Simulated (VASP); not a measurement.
VASP ran on this input.

INCAR:
```
SYSTEM = Eu
PREC = Accurate
ENCUT = 400
EDIFF = 1E-6
NELM = 100
ALGO = Normal
LREAL = .FALSE.
LASPH = .TRUE.
ISMEAR = 1
SIGMA = 0.1
LMAXMIX = 6
LWAVE = .FALSE.
LCHARG = .FALSE.
ISIF = 2
METAGGA = R2SCAN
LEPSILON = .TRUE.
```

File KPOINTS:
```
Automatic mesh
0
Gamma
8 8 8
0 0 0
```

**POSCAR**
```
Eu
1
   -2.3358000000     2.3358000000     2.3358000000
    2.3358000000    -2.3358000000     2.3358000000
    2.3358000000     2.3358000000    -2.3358000000
Eu
1
Direct
  0.0000000000   0.0000000000   0.0000000000
```

POTCAR, in this order: Eu_2 (PBE.64 set). Program: vasp_std.

The run wrote:

**standard output**
```
 POSCAR found type information on POSCAR Eu
 POSCAR found :  1 types and       1 ions
 Reading from existing POTCAR
 Reading from existing POTCAR

 -----------------------------------------------------------------------------
|                                                                             |
|               ----> ADVICE to this user running VASP <----                  |
|                                                                             |
|     You enforced a specific xc type in the INCAR file but a different       |
|     type was found in the POTCAR file.                                      |
|     I HOPE YOU KNOW WHAT YOU ARE DOING!                                     |
|                                                                             |
 -----------------------------------------------------------------------------

 LDA part: xc-table for (None), standard interpolation
 POSCAR, INCAR and KPOINTS ok, starting setup
 WAVECAR not read
 entering main loop
       N       E                     dE             d eps       ncg     rms          rms(c)
DAV:   1    -0.184936451539E+02   -0.18494E+02   -0.36248E+03   488   0.711E+02
DAV:   2    -0.274406150213E+02   -0.89470E+01   -0.86303E+01   664   0.923E+01
DAV:   3    -0.275897379556E+02   -0.14912E+00   -0.14098E+00   616   0.924E+00
DAV:   4    -0.275938105909E+02   -0.40726E-02   -0.39740E-02   768   0.148E+00
DAV:   5    -0.275938169787E+02   -0.63878E-05   -0.63878E-05   616   0.688E-02    0.727E+00
DAV:   6    -0.270927589203E+02    0.50106E+00   -0.46588E-01   608   0.642E+00    0.428E+00
DAV:   7    -0.271063868508E+02   -0.13628E-01   -0.25772E-02   768   0.144E+00    0.108E-01
DAV:   8    -0.271069398742E+02   -0.55302E-03   -0.34146E-04   640   0.139E-01    0.551E-02
DAV:   9    -0.271072019686E+02   -0.26209E-03   -0.38362E-04   608   0.178E-01    0.967E-03
DAV:  10    -0.271072026511E+02   -0.68250E-06   -0.46954E-06   744   0.188E-02
   1 F= -.27107203E+02 E0= -.27107774E+02  d E =0.171462E-02

 -----------------------------------------------------------------------------
|                                                                             |
|     EEEEEEE  RRRRRR   RRRRRR   OOOOOOO  RRRRRR      ###     ###     ###     |
|     E        R     R  R     R  O     O  R     R     ###     ###     ###     |
|     E        R     R  R     R  O     O  R     R     ###     ###     ###     |
|     EEEEE    RRRRRR   RRRRRR   O     O  RRRRRR       #       #       #      |
|     E        R   R    R   R    O     O  R   R                               |
|     E        R    R   R    R   O     O  R    R      ###     ###     ###     |
|     EEEEEEE  R     R  R     R  OOOOOOO  R     R     ###     ###     ###     |
|                                                                             |
|     You have switched on METAGGA and linear-response routines. This         |
|     combination is currently not supported. If you have selected            |
|     LEPSILON=.TRUE., you can try using LCALCEPS=.TRUE. instead. In all      |
|     other cases, VASP will stop. SOOO sorry...                              |
|                                                                             |
|       ---->  I REFUSE TO CONTINUE WITH THIS SICK JOB ... BYE!!! <----       |
|                                                                             |
 -----------------------------------------------------------------------------
```

Task: Read input and log: which fault does this run have?
(A) the lattice vectors carry noise near SYMPREC
(B) NSW = 0, so the ions never move
(C) LEPSILON was set with a meta-GGA
(D) the lattice was typed in bohr, and VASP reads ångström

Result: C, LEPSILON was set with a meta-GGA. VASP stops with an error: You have switched on METAGGA and linear-response routines. This combination is currently not supported. If you have selected LEPSILON=.TRUE., you can try using LCALCEPS=.TRUE. instead. In all other cases, VASP will stop. SOOO sorry... ----> I REFUSE TO CONTINUE WITH THIS SICK JOB ... BYE!!! <----

To mend it here, drop LEPSILON: bcc Eu is a metal, and has no finite static dielectric constant to compute. For an insulator, use a GGA with LEPSILON, or finite fields (LCALCEPS) with the meta-GGA. The plain static run on this cell (PBE GGA, plane waves, VASP's PBE PAW potentials (set 64)) converges, and its OSZICAR ends with
```
   1 F= -.18260089E+01 E0= -.18265171E+01  d E =0.152435E-02
```

The compound is Eu in the bcc structure. The cell was not relaxed at this level. The 4f electrons are frozen in the core of the lanthanide potential, so 4f levels and their magnetism are missing.
